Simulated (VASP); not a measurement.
# TaBO3 (Pm-3m) in VASP: further runs

The runs below take TaBO3 through single point, with PBEsol.

Everything below comes from runs of VASP 6.6.1. Logs are shortened: lines on timing, memory, paths and dates and some standing lists are left out, and cuts for length are marked.

## Step 1: Starting point

It takes space group Pm-3m (No. 221, cubic). Conventional cell: a = 3.373 Å, b = 3.373 Å, c = 3.373 Å, α = 90.00°, β = 90.00°, γ = 90.00°. Around Ta (site symmetry m-3m) lie 12 O at 2.39 Å. B (site symmetry m-3m) is surrounded by 6 O at 1.69 Å. O (site symmetry 4/mmm) is surrounded by 2 B at 1.69 Å.

The cell was built by a generator and needn't be a form met in nature.

## Step 2: Single point, PBEsol

INCAR

```
  PREC = Accurate
  ENCUT = 520
  EDIFF = 1E-6
  ISMEAR = -1
  SIGMA = 0.02
  LREAL = False
  LASPH = True
  NELM = 60
  ALGO = Normal
  ISIF = 2
  LWAVE = False
  LCHARG = True
  GGA = PS
  LELF = True
  LVHAR = True
  NBANDS = 24
```

KPOINTS

```
Automatic mesh
0
Gamma
  7 7 7
```

POSCAR

```
TaBO3
1.0
    3.3730527613      0.0000000000      0.0000000000
    0.0000000000      3.3730527613      0.0000000000
    0.0000000000      0.0000000000      3.3730527613
Ta B O
1 1 3
Direct
    0.0000000000      0.0000000000      0.0000000000
    0.5000000000      0.5000000000      0.5000000000
    0.5000000000      0.5000000000      0.0000000000
    0.0000000000      0.5000000000      0.5000000000
    0.5000000000      0.0000000000      0.5000000000
```

Potentials or basis: VASP PAW PBE potentials, release 64 (Ta_pv, B, O).

Command:

```
cat potpaw_PBE.64/Ta_pv/POTCAR potpaw_PBE.64/B/POTCAR potpaw_PBE.64/O/POTCAR > POTCAR
mpirun -np 1 vasp_std > vasp.out
```

OUTCAR:

```text
PREC = Accurate
   ENCUT = 520
   EDIFF = 1E-6
   ISMEAR = -1
   LREAL = False
   LASPH = True
   NELM = 60
   ISIF = 2
   GGA = PS

 ion  position               nearest neighbor table
   1  0.000  0.000  0.000-   3 2.39   4 2.39   5 2.39   4 2.39   5 2.39   3 2.39   4 2.39   4 2.39
                             3 2.39   5 2.39   5 2.39   3 2.39
   2  0.500  0.500  0.500-   3 1.69   4 1.69   5 1.69   3 1.69   5 1.69   4 1.69
   3  0.500  0.500  0.000-   2 1.69   2 1.69   1 2.39   1 2.39   1 2.39   1 2.39
   4  0.000  0.500  0.500-   2 1.69   2 1.69   1 2.39   1 2.39   1 2.39   1 2.39
   5  0.500  0.000  0.500-   2 1.69   2 1.69   1 2.39   1 2.39   1 2.39   1 2.39

  LATTYP: Found a simple cubic cell.
 ALAT       =     3.3730527613

  Lattice vectors:

 A1 = (   3.3730527613,   0.0000000000,   0.0000000000)
 A2 = (   0.0000000000,   3.3730527613,   0.0000000000)
 A3 = (   0.0000000000,   0.0000000000,   3.3730527613)

Analysis of symmetry for initial positions (statically):
=====================================================================
 Subroutine PRICEL returns:
 Original cell was already a primitive cell.

 Routine SETGRP: Setting up the symmetry group for a
 simple cubic supercell.

 Subroutine GETGRP returns: Found 48 space group operations
[... 9 lines left out ...]

 Routine SETGRP: Setting up the symmetry group for a
 simple cubic supercell.

 Subroutine GETGRP returns: Found 48 space group operations
[... 11 lines left out ...]
                                     Primitive cell

  volume of cell :      38.3769

  direct lattice vectors                    reciprocal lattice vectors
     3.373052761  0.000000000  0.000000000     0.296467346  0.000000000  0.000000000
     0.000000000  3.373052761  0.000000000     0.000000000  0.296467346  0.000000000
     0.000000000  0.000000000  3.373052761     0.000000000  0.000000000  0.296467346

  length of vectors
     3.373052761  3.373052761  3.373052761     0.296467346  0.296467346  0.296467346

  position of ions in fractional coordinates (direct lattice)
     0.000000000  0.000000000  0.000000000
     0.500000000  0.500000000  0.500000000
     0.500000000  0.500000000  0.000000000
     0.000000000  0.500000000  0.500000000
     0.500000000  0.000000000  0.500000000

  ion indices of the primitive-cell ions
   primitive index   ion index
                 1           1
                 2           2
                 3           3
                 4           4
                 5           5

----------------------------------------------------------------------------------------

 KPOINTS: Automatic mesh

Automatic generation of k-mesh.
 Grid dimensions read from file:
 generate k-points for:    7    7    7

 Generating k-lattice:

  Cartesian coordinates                     Fractional coordinates (reciprocal lattice)
     0.042352478  0.000000000  0.000000000     0.142857143  0.000000000  0.000000000
     0.000000000  0.042352478  0.000000000     0.000000000  0.142857143  0.000000000
     0.000000000  0.000000000  0.042352478     0.000000000  0.000000000  0.142857143

  Length of vectors
     0.042352478  0.042352478  0.042352478

  Shift w.r.t. Gamma in fractional coordinates (k-lattice)
     0.000000000  0.000000000  0.000000000

 Subroutine IBZKPT returns following result:
 ===========================================

 Found     20 irreducible k-points:

 Following reciprocal coordinates:
            Coordinates               Weight
  0.000000  0.000000  0.000000      1.000000
  0.142857  0.000000  0.000000      6.000000
  0.285714  0.000000  0.000000      6.000000
  0.428571  0.000000  0.000000      6.000000
  0.142857  0.142857  0.000000     12.000000
  0.285714  0.142857  0.000000     24.000000
[... 12 lines left out ...]
  0.428571  0.428571  0.285714     24.000000
  0.428571  0.428571  0.428571      8.000000
   k-points           NKPTS =     20   k-points in BZ     NKDIM =     20   number of bands    NBANDS=     24
   number of dos      NEDOS =    301   number of ions     NIONS =      5
   total plane-waves  NPLWV =  21952
   dimension x,y,z NGX =    28 NGY =   28 NGZ =   28
   dimension x,y,z NGXF=    56 NGYF=   56 NGZF=   56
   ions per type =               1   1   3
   NGX,Y,Z   is equivalent  to a cutoff of  13.80, 13.80, 13.80 a.u.
   NGXF,Y,Z  is equivalent  to a cutoff of  27.60, 27.60, 27.60 a.u.
 SYSTEM =  unknown system
   PREC   = accura    normal or accurate (medium, high low for compatibility)
   ISTART =      0    job   : 0-new  1-cont  2-samecut
   ICHARG =      2    charge: 1-file 2-atom 10-const
   ISPIN  =      1    spin polarized calculation?
   LNONCOLLINEAR =      F non collinear calculations
   LSORBIT =      F    spin-orbit coupling
   LASPH  =      T    aspherical Exc in radial PAW
   ENCUT  =  520.0 eV  38.22 Ry    6.18 a.u.   6.27  6.27  6.27*2*pi/ulx,y,z
   NELM   =     60;   NELMIN=  2; NELMDL= -5     # of ELM steps
   EDIFF  = 0.1E-05   stopping-criterion for ELM
   LREAL  =      F    real-space projection
   EDIFFG = 0.1E-04   stopping-criterion for IOM
   NSW    =      0    number of steps for IOM
   IBRION =     -1    ionic relax: 0-MD 1-quasi-New 2-CG
   NFREE  =      0    steps in history (QN), initial steepest desc. (CG)
   ISIF   =      2    stress and relaxation
   ISYM   =      2    0-nonsym 1-usesym 2-fastsym
   POTIM  = 0.5000    time-step for ionic-motion
   TEBEG  =    0.0;   TEEND  =   0.0 temperature during run
   PSTRESS=    0.0 pullay stress
   NELECT =      32.0000    total number of electrons
   NUPDOWN=      -1.0000    fix difference up-down
   EMIN   =  10.00;   EMAX   =-10.00  energy-range for DOS
   EFERMI =   0.00;   METHOD = LEGACY
   ISMEAR =    -1;   SIGMA  =   0.02  broadening in eV -4-tet -1-fermi 0-gaus
   EFERMI_NEDOS =   21; number of points for ismear=-14 and -15
   IALGO  =     38    algorithm
   IMIX   =      4    mixing-type and parameters
     AMIX     =   0.40;   BMIX     =  1.00
     AMIX_MAG =   1.60;   BMIX_MAG =  1.00
  volume/ion in A,a.u.               =       7.68        51.80
  Fermi-wavevector in a.u.,A,eV,Ry     =   1.540878  2.911838 32.304396  2.374306
  Thomas-Fermi vector in A             =   2.646903
   LORBIT       =      0    0 simple, 1 ext, 2 COOP (PROOUT), +10 PAW based schemes
   GGA     = PS    functional components
   LHFCALC =     F    Hartree Fock is set to
   AEXX    =    0.0000 exact exchange contribution
   IVDW    =     0    specifies the selected vdW correction
   LEPSILON=     F    determine dielectric tensor
   LRPA    =     F    only Hartree local field effects (RPA)
 non-spin polarized calculation
  energy-cutoff  :      520.00
  volume of cell :       38.38
 maximum number of plane-waves:      1042
 NGX is ok and might be reduce to    28
   NGX = 13   NGY = 13   NGZ = 13

 number of electron      31.9999991 magnetization

 Free energy of the ion-electron system (eV)
  ---------------------------------------------------
  ext. energy  EPLUGINS =         0.00000000
  ---------------------------------------------------
  free energy    TOTEN  =       -40.22507036 eV

  energy without entropy =      -40.22032995  energy(sigma->0) =      -40.22270016

 E-fermi :  10.5430     XC(G=0): -13.6213

 val. band max:       10.5340219849   @ k =   0.2857   0.2857   0.1429
 cond. band min:      10.6790002395   @ k =   0.2857   0.1429   0.0000
 fundamental gap:      0.1449782546
 Fermi energy:        10.5429753651

 k-point     1 :       0.0000    0.0000    0.0000
  band No.  band energies     occupation
      1     -26.4576      2.00000
      2     -26.4576      2.00000
      3     -26.4576      2.00000
      4     -15.2641      2.00000
      5     -10.3749      2.00000
      6     -10.3749      2.00000
[... 16 lines left out ...]
     23      21.6362      0.00000
     24      21.6362      0.00000

 k-point     2 :       0.1429    0.0000    0.0000
  band No.  band energies     occupation
      1     -26.5055      2.00000
      2     -26.4530      2.00000
      3     -26.4530      2.00000
      4     -15.0644      2.00000
      5     -10.6790      2.00000
      6     -10.3349      2.00000
[... 16 lines left out ...]
     23      20.8581      0.00000
     24      21.4330      0.00000

 k-point     3 :       0.2857    0.0000    0.0000
  band No.  band energies     occupation
      1     -26.6109      2.00000
      2     -26.4427      2.00000
      3     -26.4427      2.00000
      4     -14.5112      2.00000
      5     -11.4486      2.00000
      6     -10.2429      2.00000
[... 16 lines left out ...]
     23      18.9367      0.00000
     24      21.1088      0.00000

 k-point     4 :       0.4286    0.0000    0.0000
  band No.  band energies     occupation
      1     -26.6933      2.00000
      2     -26.4345      2.00000
      3     -26.4345      2.00000
      4     -13.7725      2.00000
      5     -12.3454      2.00000
      6     -10.1660      2.00000
[... 16 lines left out ...]
     23      16.8505      0.00000
     24      18.7490      0.00000

 k-point     5 :       0.1429    0.1429    0.0000
  band No.  band energies     occupation
      1     -26.5055      2.00000
      2     -26.4940      2.00000
      3     -26.4485      2.00000
      4     -14.8757      2.00000
      5     -10.7664      2.00000
      6     -10.4982      2.00000
[... 16 lines left out ...]
     23      20.4394      0.00000
     24      20.9172      0.00000

 k-point     6 :       0.2857    0.1429    0.0000
  band No.  band energies     occupation
      1     -26.6031      2.00000
      2     -26.4864      2.00000
      3     -26.4384      2.00000
      4     -14.3529      2.00000
      5     -11.4184      2.00000
      6     -10.4977      2.00000
[... 16 lines left out ...]
     23      18.6800      0.00000
     24      20.4962      0.00000
[... 271 lines left out ...]
 k-point    17 :       0.2857    0.2857    0.2857
  band No.  band energies     occupation
      1     -26.5746      2.00000
      2     -26.5515      2.00000
      3     -26.5515      2.00000
      4     -13.4446      2.00000
      5     -11.5227      2.00000
      6     -11.5227      2.00000
[... 16 lines left out ...]
     23      17.2290      0.00000
     24      17.2290      0.00000

 k-point    18 :       0.4286    0.2857    0.2857
  band No.  band energies     occupation
      1     -26.6303      2.00000
      2     -26.5522      2.00000
      3     -26.5380      2.00000
      4     -12.9846      2.00000
      5     -12.0267      2.00000
      6     -11.5535      2.00000
[... 16 lines left out ...]
     23      16.2805      0.00000
     24      16.9950      0.00000

 k-point    19 :       0.4286    0.4286    0.2857
  band No.  band energies     occupation
      1     -26.6147      2.00000
      2     -26.6114      2.00000
      3     -26.5316      2.00000
      4     -12.6198      2.00000
      5     -12.0490      2.00000
      6     -11.9421      2.00000
[... 16 lines left out ...]
     23      15.1664      0.00000
     24      15.8436      0.00000

 k-point    20 :       0.4286    0.4286    0.4286
  band No.  band energies     occupation
      1     -26.5993      2.00000
      2     -26.5950      2.00000
      3     -26.5950      2.00000
      4     -12.3807      2.00000
      5     -12.1196      2.00000
      6     -12.1196      2.00000
[... 16 lines left out ...]
     23      14.4264      0.00000
     24      14.4264      0.00000

------------------------ aborting loop because EDIFF is reached ----------------------------------------

  FORCE on cell =-STRESS in cart. coord.  units (eV):
  Direction    XX          YY          ZZ          XY          YZ          ZX
  --------------------------------------------------------------------------------------
  -------------------------------------------------------------------------------------
  Total        0.1022875      0.1022875      0.1022875     -0.0000000     -0.0000000      0.0000000
  in kB        4.2703507      4.2703507      4.2703507     -0.0000000     -0.0000000      0.0000000
  external PRESSURE =       4.2703507 kB  Pullay stress =       0.0000000 kB

 VOLUME and BASIS-vectors are now :
 -----------------------------------------------------------------------------
  energy-cutoff  :      520.00
  volume of cell :       38.38
      direct lattice vectors                 reciprocal lattice vectors
     3.373052761  0.000000000  0.000000000     0.296467346  0.000000000  0.000000000
     0.000000000  3.373052761  0.000000000     0.000000000  0.296467346  0.000000000
     0.000000000  0.000000000  3.373052761     0.000000000  0.000000000  0.296467346

 POSITION                                       TOTAL-FORCE (eV/Angst)
 -----------------------------------------------------------------------------------
      0.00000      0.00000      0.00000         0.000000      0.000000      0.000000
      1.68653      1.68653      1.68653         0.000000      0.000000      0.000000
      1.68653      1.68653      0.00000         0.000000      0.000000      0.000000
      0.00000      1.68653      1.68653         0.000000      0.000000      0.000000
      1.68653      0.00000      1.68653         0.000000      0.000000      0.000000
 -----------------------------------------------------------------------------------
    total drift:                                0.000000      0.000000      0.000000

  FREE ENERGIE OF THE ION-ELECTRON SYSTEM (eV)
  ---------------------------------------------------
  free  energy   TOTEN  =       -40.2250703640 eV

  energy  without entropy=      -40.2203299478  energy(sigma->0) =      -40.22270016
```

Wall time 12 s (1 thread of Intel Xeon Platinum 8488C (Sapphire Rapids), shared host); peak memory 0.16 GiB.

What came out:

* Free energy: -40.2251 eV
* Pressure: 0.4 GPa
* Band gap on the k mesh: none (metal or under the smearing width)

Caveat: the PAW data sets were made with another functional, which shifts forces and pressure a little.

[end of part 1 of 2]
